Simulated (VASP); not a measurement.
A convergence study with VASP on Ag (fcc): a few settings are varied, all else stays as given below, so the limit is that of these other settings. The cell's lengths are 1 % over those of the tabulated start, so it is off equilibrium.

```yaml
crystal:
  lattice:
    - [0.00000, 2.06545, 2.06545]
    - [2.06545, 0.00000, 2.06545]
    - [2.06545, 2.06545, 0.00000]
  atoms:
    - { symbol: Ag, position: [0.00000, 0.00000, 0.00000] }
```

Computed with LDA (Ceperley-Alder, Perdew-Zunger), VASP's LDA PAW potentials (set 64) (plane waves; VASP). The last row used: LREAL = Auto, 600 eV cut-off, 13×13×13 Γ-centred mesh, first-order Methfessel-Paxton smearing of 0.10 eV, potentials Ag.

| setting | E (eV/atom) | pressure (GPa) | plane waves |
|---|---|---|---|
| ENCUT = 300, LREAL = .FALSE., PREC = Normal | -3.7371 | -10.32 | 218 |
| ENCUT = 400, LREAL = .FALSE., PREC = Normal | -3.7254 | -10.62 | 331 |
| ENCUT = 500, LREAL = .FALSE., PREC = Normal | -3.7254 | -10.23 | 459 |
| ENCUT = 600, LREAL = .FALSE., PREC = Normal | -3.7250 | -10.28 | 609 |
| ENCUT = 300, LREAL = .FALSE., PREC = Accurate | -3.7355 | -10.44 | 218 |
| ENCUT = 400, LREAL = .FALSE., PREC = Accurate | -3.7253 | -10.62 | 331 |
| ENCUT = 500, LREAL = .FALSE., PREC = Accurate | -3.7254 | -10.22 | 459 |
| ENCUT = 600, LREAL = .FALSE., PREC = Accurate | -3.7250 | -10.27 | 609 |
| ENCUT = 300, LREAL = Auto, PREC = Normal | -3.7364 | -10.28 | 218 |
| ENCUT = 400, LREAL = Auto, PREC = Normal | -3.7256 | -10.63 | 331 |
| ENCUT = 500, LREAL = Auto, PREC = Normal | -3.7259 | -10.23 | 459 |
| ENCUT = 600, LREAL = Auto, PREC = Normal | -3.7255 | -10.40 | 609 |
| ENCUT = 300, LREAL = Auto, PREC = Accurate | ? | -10.40 | 218 |
| ENCUT = 400, LREAL = Auto, PREC = Accurate | -3.7256 | -10.65 | 331 |
| ENCUT = 500, LREAL = Auto, PREC = Accurate | -3.7260 | -10.18 | 459 |
| ENCUT = 600, LREAL = Auto, PREC = Accurate | -3.7255 | ? | 609 |

Question: Fill in the missing entries.

Answer: 
- ENCUT = 300, LREAL = Auto, PREC = Accurate, E (eV/atom): -3.7359
- ENCUT = 600, LREAL = Auto, PREC = Accurate, pressure (GPa): -10.15

Left out are rungs that failed or repeat a setting and relaxations that didn't move; long series are thinned to 24 rows.

The compound is Ag in the fcc structure. The cell was not relaxed at this level.
